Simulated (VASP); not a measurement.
# SiH8N2F6 (Fm-3m) in VASP: further runs, part 4 of 4

VASP 6.6.1.

## Step 5: Phonons, PBEsol

This run uses another cell than the first one, of 7.85 Å³/atom, 1.094 times its volume.

The input, POSCAR:

```
SiH8N2F6
1.0
    0.0000000000      4.0562040000      4.0562040000
    4.0562040000      0.0000000000      4.0562040000
    4.0562040000      4.0562040000      0.0000000000
Si F N H
1 6 2 8
Direct
    0.0000000000      1.0000000000      0.0000000000
    0.7886930000      0.2113070000      0.2113070000
    0.2113070000      0.7886930000      0.7886930000
    0.2113070000      0.7886930000      0.2113070000
    0.7886930000      0.2113070000      0.7886930000
    0.2113070000      0.2113070000      0.7886930000
    0.7886930000      0.7886930000      0.2113070000
    0.2500000000      0.2500000000      0.2500000000
    0.7500000000      0.7500000000      0.7500000000
    0.3233810000      0.3233810000      0.3233810000
    0.6766190000      0.6766190000      0.6766190000
    0.0298580000      0.3233810000      0.3233810000
    0.9701420000      0.6766190000      0.6766190000
    0.3233810000      0.0298580000      0.3233810000
    0.6766190000      0.9701420000      0.6766190000
    0.3233810000      0.3233810000      0.0298580000
    0.6766190000      0.6766190000      0.9701420000
```

The input, INCAR.step1:

```
SYSTEM = SiH8N2F6
PREC     = Accurate       ! precision mode
ENCUT    = 600            ! plane-wave cutoff, eV
EDIFF    = 1E-8           ! SCF threshold, eV
ISMEAR   = 0              ! smearing method
SIGMA    = 0.05           ! smearing width, eV
LREAL    = .False.        ! projectors in reciprocal space
LASPH    = .True.         ! aspherical terms in the spheres
NELM     = 60             ! most SCF steps
ALGO     = Fast           ! electronic algorithm
ISIF     = 3              ! what is computed and relaxed
LWAVE    = .False.        ! write WAVECAR
LCHARG   = .False.        ! write CHGCAR
GGA      = PS             ! functional
IBRION   = 2              ! ionic algorithm
NSW      = 40             ! ionic steps
EDIFFG   = -0.002         ! ionic threshold
```

The input, INCAR.step2:

```
SYSTEM = SiH8N2F6
PREC     = Accurate       ! precision mode
ENCUT    = 600            ! plane-wave cutoff, eV
EDIFF    = 1E-8           ! SCF threshold, eV
ISMEAR   = 0              ! smearing method
SIGMA    = 0.05           ! smearing width, eV
LREAL    = .False.        ! projectors in reciprocal space
LASPH    = .True.         ! aspherical terms in the spheres
NELM     = 60             ! most SCF steps
ALGO     = Fast           ! electronic algorithm
ISIF     = 2              ! what is computed and relaxed
LWAVE    = .False.        ! write WAVECAR
LCHARG   = .False.        ! write CHGCAR
GGA      = PS             ! functional
IBRION   = 8              ! ionic algorithm
NSW      = 1              ! ionic steps
```

The input, KPOINTS:

```
regular mesh
0
Gamma
  4 4 4
  0 0 0
```

Potentials or basis: VASP PAW PBE potentials, release 64 (Si, F, N, H).

Launch:

```sh
> cat potpaw_PBE.64/Si/POTCAR potpaw_PBE.64/F/POTCAR potpaw_PBE.64/N/POTCAR potpaw_PBE.64/H/POTCAR > POTCAR
> cp INCAR.step1 INCAR
> mpirun -np 1 vasp_std > vasp.out
> cp CONTCAR POSCAR
> cp INCAR.step2 INCAR
> mpirun -np 1 vasp_std > vasp.out
```

OUTCAR:

```text
SYSTEM = SiH8N2F6
   PREC = Accurate
   ENCUT = 600
   EDIFF = 1E-8
   ISMEAR = 0
   LREAL = .False.
   LASPH = .True.
   NELM = 60
   ISIF = 2
   GGA = PS
   IBRION = 8
   NSW = 1

 ion  position               nearest neighbor table
   1  0.000  0.000  0.000-   2 1.71   3 1.71   4 1.71   5 1.71   6 1.71   7 1.71
   2  0.789  0.211  0.211-   1 1.71
[... 710 lines left out ...]
 15Z    -0.728588    0.728588    0.411942    0.422112    0.013342   -0.027300    0.057858   -0.143319   -0.107087    0.143319   -0.057858   -0.107087   -0.013342   -0.422112   -0.027300    0.193291   -0.193291   -0.357784    0.046118   -0.046118    0.156768   -0.025847    0.025847    0.008345   10.570550  -10.570550   15.452766    0.067896   -0.009671   -0.072373    0.897384   -1.154385    1.095015   -0.008498    0.008498    0.207015   -1.156625    1.156625   -1.495253   -0.038016    0.038016    0.020087  -11.591668   11.591668  -16.180395    0.009671   -0.067896   -0.072373    1.154385   -0.897384    1.095015
 16X     0.411942   -0.728588    0.728588    0.156768    0.046118   -0.046118   -0.357784    0.193291   -0.193291   -0.107087    0.057858   -0.143319   -0.027300    0.422112    0.013342   -0.027300   -0.013342   -0.422112   -0.107087    0.143319   -0.057858   15.452766   10.570550  -10.570550    0.008345   -0.025847    0.025847    1.095015    0.897384   -1.154385   -0.072373    0.067896   -0.009671    1.095015    1.154385   -0.897384   -0.072373    0.009671   -0.067896   -1.495253   -1.156625    1.156625    0.207015   -0.008498    0.008498  -16.180395  -11.591668   11.591668    0.020087   -0.038016    0.038016
 16Y    -0.728588    0.411942    0.728588    0.057858   -0.107087   -0.143319    0.422112   -0.027300    0.013342    0.046118    0.156768   -0.046118    0.193291   -0.357784   -0.193291   -0.013342   -0.027300   -0.422112    0.143319   -0.107087   -0.057858   10.570550   15.452766  -10.570550   -0.025847    0.008345    0.025847    0.897384    1.095015   -1.154385    0.067896   -0.072373   -0.009671   -1.156625   -1.495253    1.156625   -0.008498    0.207015    0.008498    1.154385    1.095015   -0.897384    0.009671   -0.072373   -0.067896  -11.591668  -16.180395   11.591668   -0.038016    0.020087    0.038016
 16Z     0.728588    0.728588    0.411942   -0.057858   -0.143319   -0.107087   -0.422112    0.013342   -0.027300   -0.143319   -0.057858   -0.107087    0.013342   -0.422112   -0.027300   -0.193291   -0.193291   -0.357784   -0.046118   -0.046118    0.156768  -10.570550  -10.570550   15.452766    0.025847    0.025847    0.008345    1.156625    1.156625   -1.495253    0.008498    0.008498    0.207015   -0.897384   -1.154385    1.095015   -0.067896   -0.009671   -0.072373   -1.154385   -0.897384    1.095015   -0.009671   -0.067896   -0.072373   11.591668   11.591668  -16.180395    0.038016    0.038016    0.020087
 17X     0.411942   -0.728588    0.728588   -0.357784    0.193291   -0.193291    0.156768    0.046118   -0.046118   -0.027300    0.422112    0.013342   -0.107087    0.057858   -0.143319   -0.107087    0.143319   -0.057858   -0.027300   -0.013342   -0.422112    0.008345   -0.025847    0.025847   15.452766   10.570550  -10.570550   -0.072373    0.067896   -0.009671    1.095015    0.897384   -1.154385   -0.072373    0.009671   -0.067896    1.095015    1.154385   -0.897384    0.207015   -0.008498    0.008498   -1.495253   -1.156625    1.156625    0.020087   -0.038016    0.038016  -16.180395  -11.591668   11.591668
 17Y    -0.728588    0.411942    0.728588    0.422112   -0.027300    0.013342    0.057858   -0.107087   -0.143319    0.193291   -0.357784   -0.193291    0.046118    0.156768   -0.046118    0.143319   -0.107087   -0.057858   -0.013342   -0.027300   -0.422112   -0.025847    0.008345    0.025847   10.570550   15.452766  -10.570550    0.067896   -0.072373   -0.009671    0.897384    1.095015   -1.154385   -0.008498    0.207015    0.008498   -1.156625   -1.495253    1.156625    0.009671   -0.072373   -0.067896    1.154385    1.095015   -0.897384   -0.038016    0.020087    0.038016  -11.591668  -16.180395   11.591668
 17Z     0.728588    0.728588    0.411942   -0.422112    0.013342   -0.027300   -0.057858   -0.143319   -0.107087    0.013342   -0.422112   -0.027300   -0.143319   -0.057858   -0.107087   -0.046118   -0.046118    0.156768   -0.193291   -0.193291   -0.357784    0.025847    0.025847    0.008345  -10.570550  -10.570550   15.452766    0.008498    0.008498    0.207015    1.156625    1.156625   -1.495253   -0.067896   -0.009671   -0.072373   -0.897384   -1.154385    1.095015   -0.009671   -0.067896   -0.072373   -1.154385   -0.897384    1.095015    0.038016    0.038016    0.020087   11.591668   11.591668  -16.180395

 Eigenvectors and eigenvalues of the dynamical matrix
   1 f  =  102.037739 THz   641.122024 2PiTHz 3403.612619 cm-1   421.993992 meV
   2 f  =  102.037739 THz   641.122024 2PiTHz 3403.612619 cm-1   421.993992 meV
   3 f  =  102.037739 THz   641.122024 2PiTHz 3403.612619 cm-1   421.993992 meV
   4 f  =  101.720049 THz   639.125917 2PiTHz 3393.015610 cm-1   420.680131 meV
   5 f  =  101.720049 THz   639.125917 2PiTHz 3393.015610 cm-1   420.680131 meV
   6 f  =  101.720049 THz   639.125917 2PiTHz 3393.015610 cm-1   420.680131 meV
[... 34 lines left out ...]
  41 f  =    3.599570 THz    22.616763 2PiTHz  120.068717 cm-1    14.886617 meV
  42 f  =    3.599570 THz    22.616763 2PiTHz  120.068717 cm-1    14.886617 meV
  43 f/i=    0.014822 THz     0.093132 2PiTHz    0.494420 cm-1     0.061300 meV
  44 f/i=    0.014822 THz     0.093132 2PiTHz    0.494420 cm-1     0.061300 meV
  45 f/i=    0.014822 THz     0.093132 2PiTHz    0.494420 cm-1     0.061300 meV

 ELASTIC MODULI CONTR FROM IONIC RELAXATION (kBar)
 Direction    XX          YY          ZZ          XY          YZ          ZX
 --------------------------------------------------------------------------------
 XX       -1771.8002   -533.4233   -533.4233      0.0000      0.0000      0.0000
 YY        -533.4233  -1771.8002   -533.4233      0.0000      0.0000      0.0000
 ZZ        -533.4233   -533.4233  -1771.8002      0.0000     -0.0000      0.0000
 XY           0.0000     -0.0000     -0.0000   -817.4053      0.0000      0.0000
 YZ           0.0000      0.0000      0.0000      0.0000   -817.4053      0.0000
 ZX           0.0000      0.0000      0.0000      0.0000      0.0000   -817.4053
 --------------------------------------------------------------------------------
```

Run time: 29 min. Hardware: 1 thread of Intel Xeon 6975P-C (Granite Rapids), shared host; peak memory 0.74 GiB.

Results:

| Item | Value |
| --- | --- |
| Relaxed volume | 7.87 Å³/atom |
| Relaxed cell | a = 5.740 Å, b = 5.740 Å, c = 5.740 Å, α = 60.00°, β = 60.00°, γ = 60.00° |
| Space group after relaxing (to 0.05 Å) | Fm-3m (No. 225) |
| Highest phonon frequency at Γ, LO-TO splitting left out | 3404 cm⁻¹ |
| Most unstable mode | 222i cm⁻¹ |

Final structure:
```xyz
17
Lattice="0.0000 4.0588 4.0588 4.0588 0.0000 4.0588 4.0588 4.0588 0.0000" Properties=species:S:1:pos:R:3 pbc="T T T"
Si    4.0588    8.1177    4.0588
F     1.7145    4.0588    4.0588
F     6.4032    4.0588    4.0588
F     4.0588    1.7145    4.0588
F     4.0588    6.4032    4.0588
F     4.0588    4.0588    1.7145
F     4.0588    4.0588    6.4032
N     2.0294    2.0294    2.0294
N     6.0883    6.0883    6.0883
H     2.6248    2.6248    2.6248
H     5.4929    5.4929    5.4929
H     2.6248    1.4340    1.4340
H     5.4929    6.6837    6.6837
H     1.4340    2.6248    1.4340
H     6.6837    5.4929    6.6837
H     1.4340    1.4340    2.6248
H     6.6837    6.6837    5.4929
```

Phonon frequencies in cm⁻¹ (negative: imaginary):
| q point | frequencies |
| --- | --- |
| (0.000, 0.000, 0.000) | -222 -222 -222 -128 -128 -128 0 0 0 120 120 120 188 188 188 196 196 196 265 265 265 381 381 381 443 443 445 445 445 614 683 683 683 1363 1363 1363 1393 1393 1393 1584 1584 1662 1662 3299 3315 3393 3393 3393 3404 3404 3404 |

Caveat: some modes are imaginary; the PAW data sets were made with another functional, which shifts forces and pressure a little.
